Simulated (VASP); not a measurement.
Data:

```xyz
8
Lattice="4.4030 0.0000 0.0000 0.0000 4.4030 0.0000 0.0000 0.0000 4.4030" Properties=species:S:1:pos:R:3 pbc="T T T"
Fe     3.7996     2.8049     1.5981
Fe     1.5981     3.7996     2.8049
Fe     0.6034     0.6034     0.6034
Fe     2.8049     1.5981     3.7996
Si     0.6987     1.5027     2.9002
Si     2.9002     0.6987     1.5027
Si     3.7042     3.7042     3.7042
Si     1.5027     2.9002     0.6987
```

These are r2SCAN meta-GGA, VASP's PBE PAW potentials (set 64) (plane waves; VASP 6.6.1) values and carry that method's errors. Run with 400 eV cut-off, 6×6×6 Γ-centred mesh, tetrahedra with Blöchl corrections, potentials Fe Si.

Problem. Tabulate the total density of states (states/eV per cell) against energy (eV; zero at the valence-band maximum or, without a gap, the Fermi level).

Solution. 
| E (eV) | DOS (states/eV) |
|---|---|
| -9.90 | 0.28 |
| -9.67 | 0.58 |
| -9.45 | 1.50 |
| -9.23 | 2.51 |
| -9.00 | 2.26 |
| -8.78 | 2.39 |
| -8.45 | 1.65 |
| -8.22 | 1.24 |
| -8.00 | 1.18 |
| -7.78 | 1.14 |
| -7.55 | 1.26 |
| -7.33 | 1.70 |
| -7.11 | 1.62 |
| -6.88 | 1.20 |
| -6.66 | 1.60 |
| -6.44 | 2.37 |
| -6.22 | 3.63 |
| -5.99 | 2.56 |
| -5.66 | 2.92 |
| -5.44 | 2.11 |
| -5.21 | 1.07 |
| -4.99 | 3.87 |
| -4.77 | 4.39 |
| -4.54 | 4.61 |
| -4.32 | 2.21 |
| -4.10 | 0.78 |
| -3.87 | 6.62 |
| -3.65 | 5.82 |
| -3.43 | 4.19 |
| -3.21 | 4.67 |
| -2.87 | 7.91 |
| -2.65 | 9.00 |
| -2.43 | 13.7 |
| -2.20 | 11.4 |
| -1.98 | 6.43 |
| -1.76 | 6.74 |
| -1.53 | 6.42 |
| -1.31 | 7.29 |
| -1.09 | 7.78 |
| -0.86 | 11.0 |
| -0.64 | 9.60 |
| -0.42 | 9.61 |
| -0.08 | 6.19 |
| 0.14 | 0.00 |
| 0.36 | 7.10 |
| 0.58 | 10.8 |
| 0.81 | 1.97 |
| 1.03 | 0.33 |
| 1.25 | 1.26 |
| 1.48 | 3.23 |
| 1.70 | 4.86 |
| 1.92 | 2.67 |
| 2.15 | 2.12 |
| 2.37 | 2.23 |
| 2.70 | 2.45 |
| 2.93 | 2.69 |
| 3.15 | 1.81 |
| 3.37 | 0.85 |
| 3.60 | 0.37 |
| 3.82 | 0.27 |
Within 2 eV below the valence-band maximum the largest weight inside VASP's projection spheres is Fe d.

The compound is FeSi in the B20 structure. It was relaxed first, which changed the volume by -6 %. The run is not spin-polarised, so no magnetic state was tried.
